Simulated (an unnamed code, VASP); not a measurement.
# Te2W (2H-WTe2 3 layers, 2H (AA')) in two plane-wave programs

One calculation is typed for both programs; each brings its own data sets. How far apart do they land? Of the first pair: The structure shown is the start of the unnamed-code relaxation below; VASP solves that cell, so the two are compared at the walk's first step.

Calculated with the unnamed code; plane waves, with VASP 6.6.1 beside it; PBE with D3(BJ).

### Step 1. Set-up

The cell holds 9 atoms: 6 Te and 3 W. Cell: a = 3.550 Å, b = 3.550 Å, c = 68.151 Å, α = 90.0°, β = 90.0°, γ = 120.0°. Vacuum lies along c.

### Step 2. The unnamed code: relaxation, PBE with D3(BJ)

The unnamed code runs on its default PAW (the set named soft_2) files.

The two programs are compared at the cell with which this relaxation starts, whose forces are those of its first step.

The input, input.yaml:

```yaml
crystal:
  lattice:
    - [3.55, 0.0, 0.0]
    - [-1.775, 3.0743901834, 0.0]
    - [0.0, 0.0, 68.1508955337]
  atoms:
    - { symbol: Te, position: [0.3333333333, 0.6666666667, 0.363898373] }
    - { symbol: W, position: [0.0, 0.0, 0.3931249283] }
    - { symbol: Te, position: [0.3333333333, 0.6666666667, 0.4223514837] }
    - { symbol: Te, position: [0.0, 0.0, 0.4707734446] }
    - { symbol: W, position: [0.3333333333, 0.6666666667, 0.5] }
    - { symbol: Te, position: [0.0, 0.0, 0.5292265554] }
    - { symbol: Te, position: [0.3333333333, 0.6666666667, 0.5776485163] }
    - { symbol: W, position: [0.0, 0.0, 0.6068750717] }
    - { symbol: Te, position: [0.3333333333, 0.6666666667, 0.636101627] }
  periodic: [true, true, false]
kpoints:
  mp_grid: { grid: [12, 12, 1] }
hamiltonian:
  xc: pbe
  dispersion: d3bj
scf:
  occupations: { method: fermi_dirac, width: 0.05 }
  convergence: { dr2_threshold: 1.0e-09 }
relax:
  f_tol: 0.004
  max_steps: 90
  cell: {}
output:
  write_potential: true
  write_density: true
  volumetric_format: npy
```

Command:

```
$ dft run input.yaml --threads 4 --pin off --max-ram 8192MiB --backend cpu --events-out ev --progress --plain --runs-dir out
```

Numbers of over 12 decimals in the logs are rounded to 6 here.

Log:

```text
Warning: relax.cell: scf.convergence.dr2_threshold = 1e-9 eV is looser than the 1.10408634753e-10 eV advised for a relaxation that steers and ends on the stress (1e-10 eV for each atom of the cell: 9, times the square of relax.cell.stress_2d_tol = 0.05 N/m over 28.6 Å (the atoms' height at the walk's start and 5 Å past either face), 1.751e-2 GPa, over a crystal's default 0.05). What an SCF threshold leaves in a stress goes as its square root, and in the free energy as the threshold itself, and one threshold admits the most on a small cell: [figures from the program's tests cut] Set scf.convergence.dr2_threshold to 1.10408634753e-10 eV or tighter. [rest of the remark cut]
Engine: dft, x86_64-unknown-linux-gnu
Pseudopotentials: kind: paw
Pseudopotential: Te, paw, valence charge 16, recommended cutoff 420 eV (normal), Te.paw
Pseudopotential: W, paw, valence charge 14, recommended cutoff 420 eV (normal), W.paw
Functional definition: PBE
  parameter kappa = 0.804
  parameter beta = 0.066725
  exchange = pbe_x(kappa = kappa, mu = beta*pi^2/3)
  correlation = pbe_c(beta = beta)
Crystal: 9 atoms, lattice volume = 743.805 Å³
Basis set: ecut = 420 eV, 14393 PW (Γ), exchange–correlation on 48×48×960 points (8 copies of the dense FFT grid, shifted against one another)
Bands: 83, of which v1, the nominal top of the filled ones, is band 69 counted from 1 (68 counted from 0)
Symmetry: 12 space group operations
Space group: P-6m2 (ITA 187), of the structure as read, at distance tolerance 9.1e-5 Å
k-points: 19 of 144 (time reversal used)
Non-local potential: Te, projectors of the file, l = 0: 2, l = 1: 2, l = 2: 2, l = 3: 2
Non-local potential: W, projectors of the file, l = 0: 3, l = 1: 2, l = 2: 2, l = 3: 1
PAW form: soft (Blöchl's): semilocal exchange-correlation on the pseudo side does not see the compensation charge
PAW one-centre angular grid: Te, 590 points (default); XC on 64 Gauss nodes
PAW one-centre angular grid: W, 590 points (default); XC on 64 Gauss nodes
Initial density: superposition of atomic densities (neutral atoms: chi_scale 0, normalization atom), corrected by the library's trained network
Initial wavefunctions: pseudopotential atomic-orbital guess
Functional: x = pbe(κ = 0.804, μ = 0.219515), c = pbe(β = 0.066725)
SCF iter   1: F=—  HF=-73037.753643 eV  |F-HF|=—  |Δ(HF+E_count)|=         —  Δρ=2.48e-3  dr2=1.20e-1  ethr=1.77e-3  ⟨swp⟩=14.4  Hψ=9417  notcnv=0  defer=10
preconditioner: auto → Resta (q_TF=auto, 2.060 Å⁻¹)  ε∞=3.1  [insulator: Δε(μ)=0.620 eV  Ē_g=6.895 eV  σ=0.050 eV  W_gap=0.99  n_scr=74 (ndim 8)  ℏωp=10.0 eV  f_vac=0.671  D(μ)=0.01/eV (n_scr^D=0)  ε∞_Penn≈3.1  vacuum switching on, ρ_ref=3.4e-3 e/Å³]
SCF iter   2: F=—  HF=-73037.770457 eV  |F-HF|=—  |Δ(HF+E_count)|=   1.68e-2  Δρ=1.74e-3  dr2=2.79e-1  ethr=8.66e-5  ⟨swp⟩=3.6  Hψ=3193  notcnv=0  defer=74
SCF iter   3: F=—  HF=-73037.757508 eV  |F-HF|=—  |Δ(HF+E_count)|=   1.29e-2  Δρ=1.12e-3  dr2=2.93e-2  ethr=8.66e-5  ⟨swp⟩=3.3  Hψ=2411  notcnv=0  defer=74
SCF iter   4: F=—  HF=-73037.760582 eV  |F-HF|=—  |Δ(HF+E_count)|=   3.07e-3  Δρ=6.29e-4  dr2=1.27e-2  ethr=2.12e-5  ⟨swp⟩=2.7  Hψ=2281  notcnv=0  defer=74
SCF iter   5: F=—  HF=-73037.759808 eV  |F-HF|=—  |Δ(HF+E_count)|=   7.74e-4  Δρ=1.63e-4  dr2=2.92e-4  ethr=9.19e-6  ⟨swp⟩=3.0  Hψ=2139  notcnv=0  defer=70
SCF iter   6: F=—  HF=-73037.759883 eV  |F-HF|=—  |Δ(HF+E_count)|=   7.49e-5  Δρ=6.82e-5  dr2=1.08e-4  ethr=2.12e-7  ⟨swp⟩=4.1  Hψ=3662  notcnv=0  defer=70
SCF iter   7: F=—  HF=-73037.759877 eV  |F-HF|=—  |Δ(HF+E_count)|=   5.38e-6  Δρ=4.36e-5  dr2=4.92e-5  ethr=7.80e-8  ⟨swp⟩=2.6  Hψ=2133  notcnv=0  defer=70
SCF iter   8: F=—  HF=-73037.759882 eV  |F-HF|=—  |Δ(HF+E_count)|=   4.72e-6  Δρ=2.03e-5  dr2=4.04e-6  ethr=3.56e-8  ⟨swp⟩=2.9  Hψ=2181  notcnv=0  defer=70
SCF iter   9: F=—  HF=-73037.760005 eV  |F-HF|=—  |Δ(HF+E_count)|=   1.23e-4  Δρ=6.55e-6  dr2=7.52e-7  ethr=2.93e-9  ⟨swp⟩=3.1  Hψ=2424  notcnv=0  defer=70
SCF iter  10: F=—  HF=-73037.760005 eV  |F-HF|=—  |Δ(HF+E_count)|=   2.18e-7  Δρ=1.72e-6  dr2=8.17e-8  ethr=5.45e-10  ⟨swp⟩=3.1  Hψ=2498  notcnv=0  defer=70
SCF iter  11: F=—  HF=-73037.760005 eV  |F-HF|=—  |Δ(HF+E_count)|=   1.99e-8  Δρ=4.41e-7  dr2=7.29e-9  ethr=5.92e-11  ⟨swp⟩=3.1  Hψ=2367  notcnv=0  defer=70
SCF iter  12: F=-73037.760005 eV  HF=-73037.760005 eV  |F-HF|=1.46e-10  |Δ(HF+E_count)|=   3.38e-9  Δρ=1.45e-7  dr2=7.79e-10  ethr=1.00e-12  ⟨swp⟩=10.8  Hψ=12622  notcnv=0
[...]
dispersion: the relaxed geometry stands within reach of a switch of an atom's C6, across which e_disp changes (each atom's share, over what another start of this relaxation can change, counted as every distance, over a cell that relax.cell.fix or crystal.periodic holds in part: site 1 (W), some 0.14 eV, crossed with farther neighbours; site 4 (W), some 0.16 eV, crossed with farther neighbours; site 7 (W), some 0.14 eV, crossed with farther neighbours; some 0.44 eV in sum): a start on the other side of the switch can end at another minimum, lower or higher, and the walk did not compare the two: [rest of the remark cut]
SCF converged after 6 iterations
Free energy (F): -73039.076850 eV
Harris-Foulkes:  -73039.076850 eV  (|F-HF|=4.66e-10)
Internal energy: -73039.076839 eV  (E = F + TS)
E sigma→0 (E₀):  -73039.076844 eV
Entropy (-TS):   -0.000011 eV (-0.001 meV/atom)
Fermi energy:    -4.111077 eV
--- Per-component energies (eV) ---
  E_band       = -4218.165304
  E_kinetic    = 2441.854206
  E_local      = -1681510.550808  (includes V_loc(G=0)·N_el)
  E_nonlocal   = -1854.843050
  E_hartree    = 840355.334105
  E_xc         = -1548.825607
  E_vxc        = -1344.683179  (∫ρ·V_xc dr)
  E_paw        = -53665.456873  (= ΣΔE_a)
  E_vpaw       = -2660.611186  (= ΣTr[D̂ρ^β])
  E_aug_tail   = -0.001193  (compensation charges beyond the density's cutoff)
  E_ewald      = 822747.847376
  E_disp       = -4.434996  (pairwise vdW)
  E_smearing   = -0.000011  (= −TS)
  E_closure    = 0.000000  (closes the sum)
  Σ components = -73039.076850   (vs F -73039.076850, Δ=0.00e0)
--- Forces (eV/Å), atoms counted from 1 ---
  atom   1  Te     0.00000000    -0.00000000     0.00078561
  atom   2  W      0.00000000     0.00000000     0.00000042
  atom   3  Te    -0.00000000     0.00000000    -0.00087053
  atom   4  Te     0.00000000     0.00000000     0.00172724
  atom   5  W      0.00000000    -0.00000000     0.00000000
  atom   6  Te     0.00000000     0.00000000    -0.00172724
  atom   7  Te    -0.00000000     0.00000000     0.00087053
  atom   8  W      0.00000000     0.00000000    -0.00000042
  atom   9  Te     0.00000000    -0.00000000    -0.00078561
  max |Σ_I F_I| component: 6.39e-17 eV/Å
--- 2D stress c σ (N/m, compression-positive) ---
        0.009900       0.000000      -0.000000
       -0.000000       0.009900      -0.000000
       -0.000000      -0.000000       0.000000
  P = ½ c Tr σ = 0.0099 N/m
--- Band table (eV; the first three rows and the last of 19) ---
  k-point 0: bands = [... 65 lower, -5.4623, -5.4623, -4.6942, -4.5547, -1.5611, -1.5611, -1.5107, -1.5107, ... 10 higher]
  k-point 1: bands = [... 65 lower, -5.4460, -5.4180, -4.6920, -4.6522, -1.8788, -1.8540, -1.8005, -1.7761, ... 10 higher]
  k-point 2: bands = [... 65 lower, -5.5283, -5.4611, -5.0345, -5.0043, -2.6643, -2.5524, -2.3973, -2.2514, ... 10 higher]
  k-point 18: bands = [... 65 lower, -6.5445, -4.8200, -4.6858, -4.5469, -3.4360, -3.4251, -3.4249, -3.1707, ... 10 higher]
  the weakly bound empty levels are not read free of the cell's end (no_gap_told)
--- Relaxed structure (7 steps of the walk, 7 accepted, 1 SCFs on fresh bases) ---
  F+E_penalty+E_count = -73039.07685000 eV   max|allowed force component| = 1.727e-3 eV/Å   (the final SCF, on the basis selected at the relaxed cell)
  cell:  # Å, volume = 724.2575 Å³
    - [3.503042, 0, 0]
    - [-1.751521, 3.033724, 0]
    - [0, 0, 68.1508955337]
  atoms:
    - { symbol: Te, position: [0.333333, 0.666667, 0.372431] }
    - { symbol: W, position: [-2.161387603210164e-18, -2.1701890401338488e-17, 0.399210] }
    - { symbol: Te, position: [0.333333, 0.666667, 0.426010] }
    - { symbol: Te, position: [-8.720501411531497e-19, -2.1701890401338503e-17, 0.473228] }
    - { symbol: W, position: [0.333333, 0.666667, 0.500000] }
    - { symbol: Te, position: [8.720501411531296e-19, -2.1701890401338503e-17, 0.526772] }
    - { symbol: Te, position: [0.333333, 0.666667, 0.573990] }
    - { symbol: W, position: [2.161387603210181e-18, -2.1701890401338488e-17, 0.600790] }
    - { symbol: Te, position: [0.333333, 0.666667, 0.627569] }
```

Elapsed: 3.4 min, on 4 threads of Intel Xeon Platinum 8375C at 2.90GHz (Ice Lake), shared host; peak memory 2.1 GiB.

### Step 3. VASP: single point, PBE with D3(BJ), start cell, pair 1

The same cell, functional, mesh and smearing now go to VASP, with its own data sets.

Lines of VASP's logs that name or quote its potential files are left out.

The input, INCAR:

```
SYSTEM = Te2W
PREC = Accurate
ENCUT = 520
EDIFF = 1E-06
NELM = 120
ISMEAR = -1
SIGMA = 0.05
LREAL = .FALSE.
ALGO = Normal
GGA = PE
IVDW = 12
NBANDS = 36
LASPH = .TRUE.
LORBIT = 11
LWAVE = .FALSE.
LCHARG = .FALSE.
ISIF = 2
LDIPOL = .TRUE.
IDIPOL = 3
DIPOL = 0.5 0.5 0.5
LVHAR = .TRUE.
GGA_COMPAT = .FALSE.
EFERMI = MIDGAP
NELMDL = -8
KPAR = 2
```

The input, POSCAR:

```
Te2W
1.0
    3.5500000000      0.0000000000      0.0000000000
   -1.7750000000      3.0743900000      0.0000000000
    0.0000000000      0.0000000000     68.1508960000
Te W
6 3
Direct
    0.3333333333      0.6666666667      0.3638983705
    0.3333333333      0.6666666667      0.4223514831
    0.0000000000      0.0000000000      0.4707734437
    0.0000000000      0.0000000000      0.5292265563
    0.3333333333      0.6666666667      0.5776485169
    0.3333333333      0.6666666667      0.6361016295
    0.0000000000      0.0000000000      0.3931249268
    0.3333333333      0.6666666667      0.5000000000
    0.0000000000      0.0000000000      0.6068750732
```

The input, KPOINTS:

```
Automatic mesh
0
Gamma
12 12 1
0 0 0
```

The projector-augmented-wave data sets are Te and W (PBE family, release 64).

Command:

```
$ mpirun -np 2 vasp_std
```

Log:

```text
[banner, memory and clock lines left out]
running    2 mpi-ranks, on    1 nodes
 distrk:  each k-point on    1 cores,    2 groups
 distr:  one band on    1 cores,    1 groups

 POSCAR found type information on POSCAR TeW
 POSCAR found :  2 types and       9 ions
 LDA part: xc-table for (Slater+PW92), standard interpolation
|                                                                             |
|           W    W    AA    RRRRR   N    N  II  N    N   GGGG   !!!           |
|           W    W   A  A   R    R  NN   N  II  NN   N  G    G  !!!           |
|           W    W  A    A  R    R  N N  N  II  N N  N  G       !!!           |
|           W WW W  AAAAAA  RRRRR   N  N N  II  N  N N  G  GGG   !            |
|           WW  WW  A    A  R   R   N   NN  II  N   NN  G    G                |
|           W    W  A    A  R    R  N    N  II  N    N   GGGG   !!!           |
|                                                                             |
|     One of the lattice vectors is very long (>50 A), but AMIN is rather     |
|     large. This can spoil convergence since charge sloshing might occur     |
|     along the long lattice vector. If problems with convergence are         |
|     observed, try to decrease AMIN to a smaller value (e.g. 0.01).          |
|     Note: This warning only applies if the self-consistency cycle is        |
|     used.                                                                   |
|                                                                             |

 POSCAR, INCAR and KPOINTS ok, starting setup
 FFT: planning ... GRIDC
 FFT: planning ... GRID_SOFT
 FFT: planning ... GRID
 WAVECAR not read
 entering main loop
       N       E                     dE             d eps       ncg     rms          rms(c)
DAV:   1     0.361912564201E+03    0.36191E+03   -0.16701E+04  1416   0.107E+03
DAV:   2    -0.850480025601E+01   -0.37042E+03   -0.35677E+03  2116   0.186E+02
DAV:   3    -0.574860518205E+02   -0.48981E+02   -0.48421E+02  1728   0.724E+01
DAV:   4    -0.599831218587E+02   -0.24971E+01   -0.24741E+01  2104   0.185E+01
DAV:   5    -0.600567737127E+02   -0.73652E-01   -0.73289E-01  2160   0.338E+00
DAV:   6    -0.600588830586E+02   -0.21093E-02   -0.21051E-02  2184   0.520E-01
DAV:   7    -0.600589521225E+02   -0.69064E-04   -0.68975E-04  2160   0.957E-02
DAV:   8    -0.600589557593E+02   -0.36368E-05   -0.36327E-05  2104   0.167E-02    0.275E+01
DAV:   9    -0.582728183583E+02    0.17861E+01   -0.14645E+01  1944   0.130E+01    0.134E+01
DAV:  10    -0.583161756288E+02   -0.43357E-01   -0.17737E+01  1936   0.147E+01    0.998E+00
DAV:  11    -0.572980372320E+02    0.10181E+01   -0.27248E+00  1880   0.678E+00    0.249E+00
DAV:  12    -0.572468124874E+02    0.51225E-01   -0.82553E-01  1960   0.304E+00    0.122E+00
DAV:  13    -0.572396342628E+02    0.71782E-02   -0.72454E-02  1836   0.116E+00    0.475E-01
DAV:  14    -0.572394309334E+02    0.20333E-03   -0.28517E-03  2016   0.225E-01    0.328E-01
[...]
DAV:  25    -0.572387470098E+02   -0.32860E-04   -0.14329E-06  1256   0.413E-03    0.268E-03
DAV:  26    -0.572387588037E+02   -0.11794E-04   -0.41631E-07   996   0.219E-03    0.266E-03
DAV:  27    -0.572387612828E+02   -0.24791E-05   -0.84807E-08   816   0.133E-03    0.244E-03
DAV:  28    -0.572387771580E+02   -0.15875E-04   -0.54596E-07  1036   0.219E-03    0.190E-03
DAV:  29    -0.572387787884E+02   -0.16304E-05   -0.78066E-08   836   0.127E-03    0.157E-03
DAV:  30    -0.572387801659E+02   -0.13775E-05   -0.33650E-08   816   0.636E-04    0.111E-03
DAV:  31    -0.572387824013E+02   -0.22354E-05   -0.34028E-08   892   0.729E-04    0.826E-04
DAV:  32    -0.572387827622E+02   -0.36088E-06   -0.78381E-09   784   0.365E-04
   1 F= -.61326479E+02 E0= -.61326401E+02  d E =-.156474E-03
```

Hardware: 2 MPI ranks of Intel Xeon 6975P-C (Granite Rapids), shared host.

OUTCAR, selected parts (step 3):

```text
ion  position               nearest neighbor table
   1  0.333  0.667  0.364-   7 2.86   7 2.86   7 2.86
   2  0.333  0.667  0.422-   7 2.86   7 2.86   7 2.86
   3  0.000  0.000  0.471-   8 2.86   8 2.86   8 2.86
   4  0.000  0.000  0.529-   8 2.86   8 2.86   8 2.86
   5  0.333  0.667  0.578-   9 2.86   9 2.86   9 2.86
   6  0.333  0.667  0.636-   9 2.86   9 2.86   9 2.86
   7  0.000  0.000  0.393-   1 2.86   2 2.86   1 2.86   2 2.86   1 2.86   2 2.86
   8  0.333  0.667  0.500-   3 2.86   4 2.86   3 2.86   4 2.86   3 2.86   4 2.86
   9  0.000  0.000  0.607-   6 2.86   5 2.86   6 2.86   5 2.86   6 2.86   5 2.86

  LATTYP: Found a hexagonal cell.
 ALAT       =     3.5500000000
 C/A-ratio  =    19.1974354930

 Subroutine GETGRP returns: Found 12 space group operations
 (whereof 12 operations were pure point group operations)

The static configuration has the point symmetry D_3h.

 Found     19 irreducible k-points:

   k-points           NKPTS =     19   k-points in BZ     NKDIM =     19   number of bands    NBANDS=     36

   dimension x,y,z NGX =    28 NGY =   28 NGZ =  512
   dimension x,y,z NGXF=    56 NGYF=   56 NGZF= 1024

   ENCUT  =  520.0 eV  38.22 Ry    6.18 a.u.   6.60  6.60126.72*2*pi/ulx,y,z

   NELECT =      54.0000    total number of electrons

 k-points in reciprocal lattice and weights: Automatic mesh
   0.00000000  0.00000000  0.00000000       0.007
   0.08333333  0.00000000  0.00000000       0.042
   0.16666667  0.00000000  0.00000000       0.042
   0.25000000  0.00000000  0.00000000       0.042
   0.33333333  0.00000000  0.00000000       0.042
   0.41666667  0.00000000  0.00000000       0.042
   0.50000000  0.00000000  0.00000000       0.021
   0.08333333  0.08333333  0.00000000       0.042
   0.16666667  0.08333333  0.00000000       0.083
[...]
0.33333333  0.25000000  0.00000000       0.083
   0.33333333  0.33333333  0.00000000       0.014

 dipolmoment           0.000000      0.000000     -0.000000 electrons x Angstroem

 average (electrostatic) potential at core
       1 -95.2842       2 -95.3049       3 -95.3112       4 -95.3112       5 -95.3049
       6 -95.2842       7 -46.8967       8 -46.8938       9 -46.8967

 E-fermi :  -0.5721

 k-point     1 :       0.0000    0.0000    0.0000
  band No.  band energies     occupation
    ...
     23      -1.4386      2.00000
     24      -1.4251      2.00000
     25      -1.4244      2.00000
     26      -1.4244      2.00000
     27      -1.2593      2.00000
     28       1.8176      0.00000
     29       1.8176      0.00000
     30       1.8217      0.00000
     31       1.8217      0.00000
     32       1.9552      0.00000
    ...

 k-point     2 :       0.0833    0.0000    0.0000
  band No.  band energies     occupation
    ...
     23      -1.5746      2.00000
     24      -1.5580      2.00000
     25      -1.5453      2.00000
     26      -1.3224      2.00000
     27      -1.2844      2.00000
     28       1.4026      0.00000
     29       1.4425      0.00000
     30       1.4604      0.00000
     31       1.4981      0.00000
     32       1.5600      0.00000
    ...

 k-point     3 :       0.1667    0.0000    0.0000
  band No.  band energies     occupation
    ...
     23      -1.8627      2.00000
     24      -1.8576      2.00000
     25      -1.8559      2.00000
     26      -1.5570      2.00000
     27      -1.5021      2.00000
     28       0.5511      0.00000
     29       0.6644      0.00000
     30       0.7980      0.00000
     31       1.0650      0.00000
     32       1.1182      0.00000
    ...

 Edisp (eV)   -4.08770

  Total     -12.15815   -12.15815   -26.58797    -0.00000    -0.00000     0.00000
  in kB     -26.18901   -26.18901   -57.27128    -0.00000    -0.00000     0.00000
  external pressure =      -36.55 kB  Pullay stress =        0.00 kB

  energy-cutoff  :      520.00
  volume of cell :      743.80
      direct lattice vectors                 reciprocal lattice vectors
     3.550000000  0.000000000  0.000000000     0.281690141  0.162633888  0.000000000
    -1.775000000  3.074390000  0.000000000     0.000000000  0.325267777  0.000000000
     0.000000000  0.000000000 68.150896000     0.000000000  0.000000000  0.014673321

 POSITION                                       TOTAL-FORCE (eV/Angst)
 -----------------------------------------------------------------------------------
     -0.00000      2.04959     24.80000         0.000000     -0.000000      2.181557
     -0.00000      2.04959     28.78363        -0.000000      0.000000     -2.073119
      0.00000      0.00000     32.08363         0.000000      0.000000      2.093630
      0.00000      0.00000     36.06726         0.000000      0.000000     -2.093630
     -0.00000      2.04959     39.36726        -0.000000      0.000000      2.073119
     -0.00000      2.04959     43.35090         0.000000     -0.000000     -2.181557
      0.00000      0.00000     26.79182        -0.000000     -0.000000     -0.021729
     -0.00000      2.04959     34.07545         0.000000      0.000000     -0.000000
      0.00000      0.00000     41.35908        -0.000000     -0.000000      0.021729
 -----------------------------------------------------------------------------------
    total drift:                                0.000000     -0.000001     -0.000000

  FREE ENERGIE OF THE ION-ELECTRON SYSTEM (eV)
  ---------------------------------------------------
  free  energy   TOTEN  =       -61.3264792890 eV

  energy  without entropy=      -61.3263228149  energy(sigma->0) =      -61.32640105

 vacuum level on the upper side and lower side of the slab         3.536         3.536

 total charge
# of ion       s       p       d       tot
------------------------------------------
    1        1.384   1.928   0.050   3.362
    2        1.387   1.920   0.053   3.361
    3        1.387   1.920   0.053   3.360
    4        1.387   1.920   0.053   3.360
    5        1.387   1.920   0.053   3.361
    6        1.384   1.928   0.050   3.362
    7        0.463   0.423   3.921   4.808
    8        0.464   0.423   3.923   4.810
    9        0.463   0.423   3.921   4.808
--------------------------------------------------
tot          9.709  12.805  12.078  34.592

[... 3 further parts left out ...]
```

[end of part 1 of 2]

[Lines on the potential files, build, host, timing and source positions are cut from VASP's logs without a mark.]

[Logs are printed without paths, hosts, clocks, repeated set-up lines and the standing remarks that a program may print on its own settings, such as how far it seeks lower states.]

[Hosts, paths, dates, database ids (printed as entryN), source tags and the programs' standing remarks are cut or masked in the printed files.]

[VASP runs that did not converge can be left out without a line of their own.]
